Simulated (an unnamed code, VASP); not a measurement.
# In2S3: VASP beside the unnamed code

Wanted: the spread between two codes on one cell, functional and k mesh. Of the first pair: The structure shown is the start of the unnamed-code relaxation below; VASP solves that cell, so the two are compared at the walk's first step.

Program: the unnamed code. Level of theory: plane waves, with VASP 6.6.1 beside it; PBE. Results are calculated unless marked as measured.

### Step 1. Starting point

The cell holds 5 atoms: 3 S and 2 In. Its edges and angles: a = 3.930 Å, b = 3.930 Å, c = 40.800 Å, α = 90.0°, β = 90.0°, γ = 120.0°. Vacuum lies along c.

### Step 2. The unnamed code: relaxation, PBE

The unnamed code runs on its PAW soft_1 files.

The two programs are compared at the cell with which this relaxation starts, whose forces are those of its first step.

input.yaml

```yaml
crystal:
  lattice:
    - [3.93, 0.0, 0.0]
    - [-1.965, 3.4034798369, 0.0]
    - [0.0, 0.0, 40.8]
  atoms:
    - { symbol: S, position: [0.0, 0.0, 0.5833333333] }
    - { symbol: In, position: [0.3333333333, 0.6666666667, 0.5526960784] }
    - { symbol: S, position: [0.3333333333, 0.6666666667, 0.4901960784] }
    - { symbol: In, position: [0.6666666667, 0.3333333333, 0.4485294118] }
    - { symbol: S, position: [0.0, 0.0, 0.4166666667] }
  periodic: [true, true, false]
kpoints:
  mp_grid: { grid: [6, 6, 1] }
hamiltonian:
  xc: pbe
  pseudopotentials: { kind: paw, paw: { folder: soft_1 } }
scf:
  occupations: { method: fermi_dirac, width: 0.02 }
relax:
  f_tol: 0.01
  max_steps: 100
  cell: {}
```

On the command line:

```sh
$ dft run input.yaml --threads 4 --pin off --max-ram 17510MiB --backend cpu --events-out ev --progress --plain --runs-dir out
```

Numbers of over 12 decimals in the logs are rounded to 6 here.

Log:

```text
Engine: dft, aarch64-unknown-linux-gnu
Pseudopotentials: kind: paw
Pseudopotential: S, paw, valence charge 6, recommended cutoff 420 eV (normal), soft_1/S.paw
Pseudopotential: In, paw, valence charge 13, recommended cutoff 420 eV (normal), soft_1/In.paw
Functional definition: PBE
  parameter kappa = 0.804
  parameter beta = 0.066725
  exchange = pbe_x(kappa = kappa, mu = beta*pi^2/3)
  correlation = pbe_c(beta = beta)
Crystal: 5 atoms, lattice volume = 545.728 Å³
Basis set: ecut = 420 eV, 10769 PW (Γ), exchange–correlation on 54×54×576 points (8 copies of the dense FFT grid, shifted against one another)
Bands: 27, of which v1, the nominal top of the filled ones, is band 22 counted from 1 (21 counted from 0)
Symmetry: 6 space group operations
Space group: P3m1 (ITA 156), of the structure as read, at distance tolerance 8.2e-5 Å
k-points: 7 of 36 (time reversal used)
Non-local potential: S, projectors of the file, l = 0: 2, l = 1: 2, l = 2: 1
Non-local potential: In, projectors of the file, l = 0: 2, l = 1: 2, l = 2: 2, l = 3: 1
PAW form: soft (Blöchl's): semilocal exchange-correlation on the pseudo side does not see the compensation charge
PAW one-centre angular grid: S, 110 points (default); XC on 64 Gauss nodes
PAW one-centre angular grid: In, 590 points (default); XC on 64 Gauss nodes
Initial density: superposition of atomic densities (neutral atoms: chi_scale 0, normalization atom)
Initial wavefunctions: pseudopotential atomic-orbital guess
Functional: x = pbe(κ = 0.804, μ = 0.219515), c = pbe(β = 0.066725)
SCF iter   1: F=—  HF=-13905.866265 eV  |F-HF|=—  |Δ(HF+E_count)|=         —  Δρ=1.97e-2  dr2=5.41e0  ethr=3.10e-3  ⟨swp⟩=16.3  Hψ=1553  notcnv=0
preconditioner: auto → Resta (q_TF=auto, 1.793 Å⁻¹)  ε∞=1.7  [insulator: Δε(μ)=1.994 eV  Ē_g=12.437 eV  σ=0.020 eV  W_gap=1.00  n_scr=22 (ndim 8)  ℏωp=10.5 eV  f_vac=0.737  D(μ)=0.00/eV (n_scr^D=0)  ε∞_Penn≈1.7  vacuum switching on, ρ_ref=1.1e-2 e/Å³]
SCF iter   2: F=—  HF=-13905.378313 eV  |F-HF|=—  |Δ(HF+E_count)|=   4.88e-1  Δρ=1.61e-2  dr2=3.06e1  ethr=3.10e-3  ⟨swp⟩=6.1  Hψ=619  notcnv=0  defer=7  recentre
preconditioner: auto → LDOS  [insulator: Δε(μ)=0.119 eV  Ē_g=12.375 eV  σ=0.020 eV  W_gap=0.70  n_scr=22 (ndim 8)  ℏωp=10.5 eV  f_vac=0.740  D(μ)=4.30/eV (n_scr^D=14)  ε∞_Penn≈1.7  β→1.0]
SCF iter   3: F=—  HF=-13904.936985 eV  |F-HF|=—  |Δ(HF+E_count)|=   4.41e-1  Δρ=1.15e-2  dr2=1.80e0  ethr=3.10e-3  ⟨swp⟩=5.3  Hψ=554  notcnv=0  defer=1
SCF iter   4: F=—  HF=-13904.693669 eV  |F-HF|=—  |Δ(HF+E_count)|=   2.43e-1  Δρ=5.26e-3  dr2=8.61e-1  ethr=3.10e-3  ⟨swp⟩=3.6  Hψ=428  notcnv=0  defer=7
SCF iter   5: F=—  HF=-13904.554431 eV  |F-HF|=—  |Δ(HF+E_count)|=   1.39e-1  Δρ=1.82e-3  dr2=1.51e-1  ethr=1.96e-3  ⟨swp⟩=4.0  Hψ=383  notcnv=0  defer=6
SCF iter   6: F=—  HF=-13904.537706 eV  |F-HF|=—  |Δ(HF+E_count)|=   1.67e-2  Δρ=9.76e-4  dr2=2.31e-2  ethr=3.43e-4  ⟨swp⟩=4.1  Hψ=384  notcnv=0  defer=6
SCF iter   7: F=—  HF=-13904.535793 eV  |F-HF|=—  |Δ(HF+E_count)|=   1.91e-3  Δρ=3.56e-4  dr2=5.19e-3  ethr=5.26e-5  ⟨swp⟩=3.9  Hψ=326  notcnv=0  defer=6
SCF iter   8: F=—  HF=-13904.535614 eV  |F-HF|=—  |Δ(HF+E_count)|=   1.79e-4  Δρ=1.70e-4  dr2=1.32e-4  ethr=1.18e-5  ⟨swp⟩=2.7  Hψ=302  notcnv=0  defer=6
SCF iter   9: F=—  HF=-13904.535668 eV  |F-HF|=—  |Δ(HF+E_count)|=   5.35e-5  Δρ=5.96e-5  dr2=8.01e-5  ethr=3.00e-7  ⟨swp⟩=3.7  Hψ=489  notcnv=0  defer=6
SCF iter  10: F=—  HF=-13904.535754 eV  |F-HF|=—  |Δ(HF+E_count)|=   8.62e-5  Δρ=1.69e-5  dr2=3.87e-6  ethr=1.82e-7  ⟨swp⟩=3.0  Hψ=371  notcnv=0  defer=6
SCF iter  11: F=—  HF=-13904.535754 eV  |F-HF|=—  |Δ(HF+E_count)|=   4.27e-7  Δρ=5.51e-6  dr2=1.31e-7  ethr=8.80e-9  ⟨swp⟩=3.6  Hψ=459  notcnv=0  defer=6
SCF iter  12: F=—  HF=-13904.535755 eV  |F-HF|=—  |Δ(HF+E_count)|=   2.71e-7  Δρ=2.18e-6  dr2=1.65e-7  ethr=2.27e-10  ⟨swp⟩=7.0  Hψ=938  notcnv=0
SCF iter  13: F=-13904.535755 eV  HF=-13904.535755 eV  |F-HF|=2.08e-9  |Δ(HF+E_count)|=   6.07e-9  Δρ=6.42e-7  dr2=5.49e-9  ethr=2.27e-10  ⟨swp⟩=4.7  Hψ=873  notcnv=0
SCF 1 converged in 13 iterations: F = -13904.535755 eV  dr2 = 5.49e-9
  greatest PAW one-centre occupation: 0.985 electrons in one spin orbital (limit 2), on the In atom at site 3 (counted from 0), in its partial waves of l = 2
relax step   1: F+E_penalty+E_count = -13904.53575459 eV  Δ(F+E_penalty+E_count) = +0.000e0 eV  max|allowed force component| = 6.876e-1 eV/Å  Δτ_max = 0.0000 Å  P = -1.756 N/m  Ω = 545.728 Å³  fix = [c, alpha, beta]  reactions: c +0.000 N/m  (13 SCF iters, dr2 threshold 1.00e-7 eV, accepted)
[...]
relax step   2: F+E_penalty+E_count = -13904.70937455 eV  Δ(F+E_penalty+E_count) = -1.736e-1 eV  max|allowed force component| = 1.327e-1 eV/Å  Δτ_max = 0.1947 Å  P = +0.172 N/m  Ω = 543.590 Å³  energy of the carried Pulay correction = +6.028e-5 eV  fix = [c, alpha, beta]  reactions: c +0.000 N/m  (8 SCF iters, dr2 threshold 5.00e-7 eV, accepted)
[...]
relax step   3: F+E_penalty+E_count = -13904.71158799 eV  Δ(F+E_penalty+E_count) = -2.213e-3 eV  max|allowed force component| = 2.145e-2 eV/Å  Δτ_max = 0.0223 Å  P = +0.116 N/m  Ω = 544.669 Å³  energy of the carried Pulay correction = +2.981e-5 eV  fix = [c, alpha, beta]  reactions: c +0.000 N/m  (6 SCF iters, dr2 threshold 5.00e-7 eV, accepted)
[...]
relax step   4: F+E_penalty+E_count = -13904.71168435 eV  Δ(F+E_penalty+E_count) = -9.636e-5 eV  max|allowed force component| = 4.399e-3 eV/Å  Δτ_max = 0.0028 Å  P = +0.030 N/m  Ω = 545.242 Å³  energy of the carried Pulay correction = +1.367e-5 eV  fix = [c, alpha, beta]  reactions: c +0.000 N/m  (7 SCF iters, dr2 threshold 2.88e-8 eV, accepted)
[...]
relax step   5: F+E_penalty+E_count = -13904.71167179 eV  Δ(F+E_penalty+E_count) = +1.256e-5 eV  max|allowed force component| = 4.408e-3 eV/Å  Δτ_max = 0.0000 Å  P = +0.031 N/m  Ω = 545.242 Å³  fix = [c, alpha, beta]  reactions: c +0.000 N/m  stress off target by 3.07e-2 N/m on what of the cell is left free  SCF on the basis re-selected at this cell (its energy is not comparable with the rows above)  (10 SCF iters)
basis re-selected at this cell: Δ(F+E_penalty+E_count) = +1.256e-5 eV, ΔP = +0.000 N/m vs the last step (what re-selecting the basis moved, of the pressure what is left beyond the Pulay correction that the steps carried, after the strain that the cell walked since its last selection, with what the two solves' SCF thresholds leave and, on support functions, any second-order correction that the steps lacked; it is no m [...]
SCF converged after 10 iterations
Free energy (F): -13904.711672 eV
Harris-Foulkes:  -13904.711672 eV  (|F-HF|=1.82e-12)
Internal energy: -13904.711672 eV  (E = F + TS)
E sigma→0 (E₀):  -13904.711672 eV
Fermi energy:    -5.735517 eV
--- Per-component energies (eV) ---
  E_band       = -667.593246
  E_kinetic    = 751.191105
  E_local      = -101279.824232  (includes V_loc(G=0)·N_el)
  E_nonlocal   = 759.466308
  E_hartree    = 50056.314590
  E_xc         = -548.923042
  E_vxc        = -422.263398  (∫ρ·V_xc dr)
  E_paw        = -10248.218370  (= ΣΔE_a)
  E_vpaw       = -588.792469  (= ΣTr[D̂ρ^β])
  E_aug_tail   = 0.000292  (compensation charges beyond the density's cutoff)
  E_ewald      = 46605.281677
  E_smearing   = -0.000000  (= −TS)
  E_closure    = -0.000000  (closes the sum)
  Σ components = -13904.711672   (vs F -13904.711672, Δ=0.00e0)
--- Forces (eV/Å), atoms counted from 1 ---
  atom   1  S      0.00000000    -0.00000000    -0.00033569
  atom   2  In     0.00000000     0.00000000     0.00283160
  atom   3  S      0.00000000    -0.00000000    -0.00440783
  atom   4  In     0.00000000    -0.00000000    -0.00048980
  atom   5  S      0.00000000     0.00000000     0.00240139
  max |Σ_I F_I| component: 3.25e-7 eV/Å
--- 2D stress c σ (N/m, compression-positive) ---
        0.030747       0.000000      -0.000000
        0.000000       0.030747      -0.000000
       -0.000000      -0.000000       0.000000
  P = ½ c Tr σ = 0.0307 N/m
--- Relaxed structure (4 steps of the walk, 4 accepted, 1 SCFs on fresh bases) ---
  F+E_penalty+E_count = -13904.71167179 eV   max|allowed force component| = 4.408e-3 eV/Å   (the final SCF, on the basis selected at the relaxed cell)
  cell:  # Å, volume = 545.2418 Å³
    - [3.928251, -1.294780912808747e-19, 0]
    - [-1.964125, 3.401965, 0]
    - [0, 0, 40.8]
  atoms:
    - { symbol: S, position: [-1.4802973661453336e-17, -3.330669073907781e-17, 0.578045] }
    - { symbol: In, position: [0.333333, 0.666667, 0.549978] }
    - { symbol: S, position: [0.333333, 0.666667, 0.490898] }
    - { symbol: In, position: [0.666667, 0.333333, 0.451019] }
    - { symbol: S, position: [-1.480297366145334e-17, -3.330669073907781e-17, 0.421481] }
```

Elapsed: 11 s, on 4 threads of Arm Neoverse V2, shared host; peak memory 0.75 GiB.

The column dr2 measures how far the density is from self-consistency, as an energy; F and HF (Harris–Foulkes) agree once it is small.

### Step 3. VASP: single point, PBE, start cell, pair 1

The same cell, functional, mesh and smearing now go to VASP, with its own data sets.

Lines of VASP's logs that name or quote its potential files are left out.

INCAR

```
SYSTEM = In2S3
PREC = Accurate
ENCUT = 400
EDIFF = 1E-06
NELM = 120
ISMEAR = -1
SIGMA = 0.02
LREAL = .FALSE.
ALGO = Normal
GGA = PE
NBANDS = 28
LORBIT = 11
LWAVE = .FALSE.
LCHARG = .FALSE.
ISIF = 2
LDIPOL = .TRUE.
IDIPOL = 3
DIPOL = 0.5 0.5 0.498
LVHAR = .TRUE.
LASPH = .TRUE.
GGA_COMPAT = .FALSE.
EFERMI = MIDGAP
NELMDL = -8
KPAR = 2
```

POSCAR

```
In2S3
1.0
    3.9300000000      0.0000000000      0.0000000000
   -1.9650000000      3.4034800000      0.0000000000
    0.0000000000      0.0000000000     40.8000000000
S In
3 2
Direct
    0.0000000000      0.0000000000      0.5833333333
    0.3333333823      0.6666667646      0.4901960784
    0.0000000000      0.0000000000      0.4166666667
    0.3333333823      0.6666667646      0.5526960784
    0.6666666177      0.3333332354      0.4485294118
```

KPOINTS

```
Automatic mesh
0
Gamma
6 6 1
0 0 0
```

PAW data sets: S and In_d (PBE family, release 64).

On the command line:

```sh
$ mpirun -np 2 vasp_std
```

Log:

```text
[banner, memory and clock lines left out]
running    2 mpi-ranks, on    1 nodes
 distrk:  each k-point on    1 cores,    2 groups
 distr:  one band on    1 cores,    1 groups

 POSCAR found type information on POSCAR S In
 POSCAR found :  2 types and       5 ions
 LDA part: xc-table for (Slater+PW92), standard interpolation
 POSCAR, INCAR and KPOINTS ok, starting setup
 FFT: planning ... GRIDC
 FFT: planning ... GRID_SOFT
 FFT: planning ... GRID
 WAVECAR not read
 entering main loop
       N       E                     dE             d eps       ncg     rms          rms(c)
DAV:   1     0.330338479745E+03    0.33034E+03   -0.14819E+04   472   0.972E+02
DAV:   2     0.228247738999E+02   -0.30751E+03   -0.30293E+03   536   0.271E+02
DAV:   3    -0.193333021125E+02   -0.42158E+02   -0.41898E+02   484   0.122E+02
DAV:   4    -0.212364510620E+02   -0.19031E+01   -0.18999E+01   520   0.316E+01
DAV:   5    -0.212923521246E+02   -0.55901E-01   -0.55894E-01   544   0.501E+00
DAV:   6    -0.212948513827E+02   -0.24993E-02   -0.24992E-02   624   0.937E-01
DAV:   7    -0.212948823803E+02   -0.30998E-04   -0.30997E-04   592   0.103E-01
DAV:   8    -0.212948837028E+02   -0.13225E-05   -0.13225E-05   608   0.203E-02    0.931E+00
DAV:   9    -0.199799084782E+02    0.13150E+01   -0.30448E+00   608   0.339E+01    0.685E+00
DAV:  10    -0.199881523330E+02   -0.82439E-02   -0.13230E+00   536   0.737E+00    0.245E+00
DAV:  11    -0.199769977070E+02    0.11155E-01   -0.12815E-01   580   0.359E+00    0.129E+00
DAV:  12    -0.199770405356E+02   -0.42829E-04   -0.30137E-02   560   0.101E+00    0.360E-01
DAV:  13    -0.199771383518E+02   -0.97816E-04   -0.63301E-03   484   0.517E-01    0.201E-01
DAV:  14    -0.199772787589E+02   -0.14041E-03   -0.11110E-03   560   0.242E-01    0.126E-01
[...]
DAV:  20    -0.199775288339E+02   -0.39530E-04   -0.12710E-06   340   0.497E-03    0.181E-03
DAV:  21    -0.199775582931E+02   -0.29459E-04   -0.10377E-06   344   0.384E-03    0.143E-03
DAV:  22    -0.199775827846E+02   -0.24491E-04   -0.12299E-06   348   0.320E-03    0.103E-03
DAV:  23    -0.199775896548E+02   -0.68702E-05   -0.21968E-07   320   0.186E-03    0.763E-04
DAV:  24    -0.199775913416E+02   -0.16868E-05   -0.16926E-08   268   0.110E-03    0.542E-04
DAV:  25    -0.199775963407E+02   -0.49991E-05   -0.50878E-08   284   0.156E-03    0.545E-04
DAV:  26    -0.199775984126E+02   -0.20719E-05   -0.39075E-08   304   0.942E-04    0.477E-04
DAV:  27    -0.199775987662E+02   -0.35358E-06   -0.45089E-09   268   0.521E-04
   1 F= -.19977599E+02 E0= -.19977599E+02  d E =-.503343E-10
```

(Part 1 of 2 ends here.)

[Lines on the potential files, build, host, timing and source positions are cut from VASP's logs without a mark.]

[Logs are printed without paths, hosts, clocks, repeated set-up lines and the standing remarks that a program may print on its own settings, such as how far it seeks lower states.]

[Hosts, paths, dates, database ids (printed as entryN), source tags and the programs' standing remarks are cut or masked in the printed files.]

[VASP runs that did not converge can be left out without a line of their own.]
